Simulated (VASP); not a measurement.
Calculation: PBEsol GGA, VASP's PBE PAW potentials (set 64) (plane waves; VASP 6.6.1).

VASP ran on this input.

File KPOINTS_OPT:
```
k-points along high-symmetry lines
16
Line-mode
Reciprocal
  0.000000   0.000000   0.000000 ! GAMMA
 -0.500000  -0.500000   0.000000 ! X

 -0.500000  -0.500000   0.000000 ! X
 -0.375000  -0.375000   0.250000 ! U

 -0.375000   0.000000   0.375000 ! K
  0.000000   0.000000   0.000000 ! GAMMA

  0.000000   0.000000   0.000000 ! GAMMA
  0.000000   0.000000   0.500000 ! L

  0.000000   0.000000   0.500000 ! L
 -0.500000  -0.250000   0.250000 ! W

 -0.500000  -0.250000   0.250000 ! W
 -0.500000  -0.500000   0.000000 ! X
```

INCAR:
```
ALGO=Normal
EDIFF=1E-7
ENCUT=400
GGA=PS
ISIF=2
ISMEAR=0
LASPH=.TRUE.
LCHARG=.FALSE.
LMAXMIX=4
LORBIT=11
LREAL=.FALSE.
LWAVE=.TRUE.
NELM=100
PREC=Accurate
SIGMA=0.05
SYSTEM=InAs
```

KPOINTS:
```
kpoints
0
gamma
 12 12 12
0 0 0
```

### POSCAR
```
InAs
1
    0.0000000000     2.9180609317     2.9180609317
    2.9180609317     0.0000000000     2.9180609317
    2.9180609317     2.9180609317     0.0000000000
In As
1 1
Direct
  0.0000000000   0.0000000000   0.0000000000
  0.2500000000   0.2500000000   0.2500000000
```

POTCAR, in this order: In_d As (PBE.64 set). Program: vasp_std.

What VASP printed:

OUTCAR:
```
 ion  position               nearest neighbor table
   1  0.000  0.000  0.000-   2 2.53   2 2.53   2 2.53   2 2.53
   2  0.250  0.250  0.250-   1 2.53   1 2.53   1 2.53   1 2.53
  LATTYP: Found a face centered cubic cell.
 ALAT       =     5.8361218634
 Subroutine PRICEL returns:
 Original cell was already a primitive cell.
 Subroutine GETGRP returns: Found 24 space group operations
The static configuration has the point symmetry T_d .
The dynamic configuration has the point symmetry T_d .
 Subroutine INISYM returns: Found 24 space group operations
 Subroutine IBZKPT returns following result:
 Found     72 irreducible k-points:

 Following reciprocal coordinates:
            Coordinates               Weight
  0.000000  0.000000  0.000000      1.000000
  0.083333  0.000000  0.000000      8.000000
  0.166667  0.000000  0.000000      8.000000
  0.250000  0.000000  0.000000      8.000000
  0.333333  0.000000  0.000000      8.000000
  0.416667  0.000000  0.000000      8.000000
  0.500000  0.000000  0.000000      4.000000
  0.083333  0.083333  0.000000      6.000000
  0.166667  0.083333  0.000000     24.000000
...
```

OSZICAR:
```
       N       E                     dE             d eps       ncg     rms          rms(c)
DAV:   1     0.104583449936E+03    0.10458E+03   -0.73960E+03  1890   0.126E+03
DAV:   2    -0.164872872719E+01   -0.10623E+03   -0.10316E+03  1967   0.299E+02
DAV:   3    -0.848806802842E+01   -0.68393E+01   -0.67868E+01  2460   0.837E+01
DAV:   4    -0.864464444454E+01   -0.15658E+00   -0.15651E+00  2200   0.141E+01
DAV:   5    -0.865075778140E+01   -0.61133E-02   -0.61131E-02  2678   0.240E+00    0.539E+00
DAV:   6    -0.835336576064E+01    0.29739E+00   -0.47794E-01  2803   0.156E+01    0.297E+00
DAV:   7    -0.831001013799E+01    0.43356E-01   -0.16713E-01  2638   0.506E+00    0.716E-01
DAV:   8    -0.830812879334E+01    0.18813E-02   -0.17966E-02  2303   0.201E+00    0.317E-01
DAV:   9    -0.830827993670E+01   -0.15114E-03   -0.12254E-03  2378   0.368E-01    0.166E-01
DAV:  10    -0.830834311851E+01   -0.63182E-04   -0.17954E-04  2719   0.270E-01    0.868E-02
DAV:  11    -0.830835757651E+01   -0.14458E-04   -0.68385E-05  2183   0.169E-01    0.557E-02
DAV:  12    -0.830835590720E+01    0.16693E-05   -0.93210E-06  2090   0.428E-02    0.796E-03
DAV:  13    -0.830835588013E+01    0.27067E-07   -0.19989E-06  2327   0.876E-03    0.305E-03
DAV:  14    -0.830835571465E+01    0.16549E-06   -0.97242E-08  1444   0.327E-03    0.196E-03
DAV:  15    -0.830835576892E+01   -0.54270E-07   -0.12560E-08  1086   0.141E-03
   1 F= -.83083558E+01 E0= -.83083557E+01  d E =-.728113E-07
       N       E                     dE             ncg
       N       E                     dE             ncg
```

### OUTCAR
```
------------------------ aborting loop because EDIFF is reached ----------------------------------------
  FORCE on cell =-STRESS in cart. coord.  units (eV):
  Direction    XX          YY          ZZ          XY          YZ          ZX
  --------------------------------------------------------------------------------------
  Total        2.9773426      2.9773426      2.9773426      0.0000000      0.0000000     -0.0000000
  in kB       95.9900749     95.9900749     95.9900749      0.0000000      0.0000000     -0.0000000
  external PRESSURE =      95.9900749 kB  Pullay stress =       0.0000000 kB
  volume of cell :       49.70
      direct lattice vectors                 reciprocal lattice vectors
     0.000000000  2.918060932  2.918060932    -0.171346662  0.171346662  0.171346662
     2.918060932  0.000000000  2.918060932     0.171346662 -0.171346662  0.171346662
     2.918060932  2.918060932  0.000000000     0.171346662  0.171346662 -0.171346662
  FREE ENERGIE OF THE ION-ELECTRON SYSTEM (eV)
  ---------------------------------------------------
  free  energy   TOTEN  =        -8.3083557689 eV

  energy  without entropy=       -8.3083556961  energy(sigma->0) =       -8.30835573

 total charge

# of ion       s       p       d       tot
------------------------------------------
    1        0.855   0.851   9.906  11.613
    2        1.215   1.642   0.029   2.887
--------------------------------------------------
tot          2.071   2.494   9.936  14.500
```
(Selected blocks of OUTCAR.)

The compound is InAs in the zinc blende structure. This cell is one point of a volume scan, at 0.88 of the reference volume.
